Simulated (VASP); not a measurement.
Level of theory: PBEsol GGA, VASP's PBE PAW potentials (set 64) (plane waves; VASP).

A VASP calculation is set up with these files.

POSCAR:
```
CsPbBr3
1
    5.1752093687     0.0000000000    -0.0000000000
   -0.0000000000     5.1752093687     0.0000000000
    0.0000000000     0.0000000000     5.1752093687
Cs Pb Br
1 1 3
Direct
  0.0000000000   0.0000000000   0.0000000000
  0.5000000000   0.5000000000   0.5000000000
  0.5000000000   0.0000000000   0.5000000000
  0.0000000000   0.5000000000   0.5000000000
  0.5000000000   0.5000000000   0.0000000000
```

INCAR:
```
ALGO  =  Normal
EDIFF  =  1E-6
EDIFFG  =  -0.02
ENCUT  =  500
GGA  =  PS
IBRION  =  2
ISIF  =  3
ISMEAR  =  1
LASPH  =  .TRUE.
LCHARG  =  .FALSE.
LMAXMIX  =  4
LREAL  =  .FALSE.
LWAVE  =  .FALSE.
NELM  =  100
NSW  =  40
PREC  =  Accurate
PSTRESS  =  200
SIGMA  =  0.1
SYSTEM  =  CsPbBr3
```

File KPOINTS:
```
Automatic mesh
0
Gamma
6 6 6
0 0 0
```

POTCAR, in this order: Cs_sv Pb_d Br (PBE.64 set). Program: vasp_std.

Unless said otherwise, spin-orbit coupling is left out, though it shifts the bands of the heavy elements here.

Question: Predict the energy per atom (σ→0, without the pressure–volume term) and the band gap (on the k-mesh).

Answer: 
| Item | Result |
|---|---|
| energy per atom (σ→0) | -2.804 eV/atom |
| band gap (on the k-mesh) | none (metal, semimetal or under 0.01 eV) |

OSZICAR:
```
...
DAV:   7    -0.140243219160E+02    0.20491E-01   -0.41779E-01  1574   0.466E+00    0.706E-01
DAV:   8    -0.140187130066E+02    0.56089E-02   -0.77791E-02  1548   0.289E+00    0.297E-01
DAV:   9    -0.140189510912E+02   -0.23808E-03   -0.47165E-03  1564   0.779E-01    0.703E-02
DAV:  10    -0.140189853845E+02   -0.34293E-04   -0.30609E-04  1508   0.136E-01    0.189E-02
DAV:  11    -0.140190065050E+02   -0.21121E-04   -0.10086E-04  1620   0.978E-02    0.285E-02
DAV:  12    -0.140190029302E+02    0.35748E-05   -0.16116E-05  1594   0.337E-02    0.829E-03
DAV:  13    -0.140190027676E+02    0.16259E-06   -0.46462E-06  1262   0.232E-02
   1 F= 0.32832713E+01 E0= 0.32833829E+01  d E =0.328327E+01
```

The compound is CsPbBr3 in the cubic perovskite structure, the ideal cubic form; the compound distorts at low or room temperature. It was relaxed first under an external pressure of 20 GPa, with the cubic symmetry kept. F and E0 in the last line of the OSZICAR include the pressure–volume term, which the energy in the table leaves out.
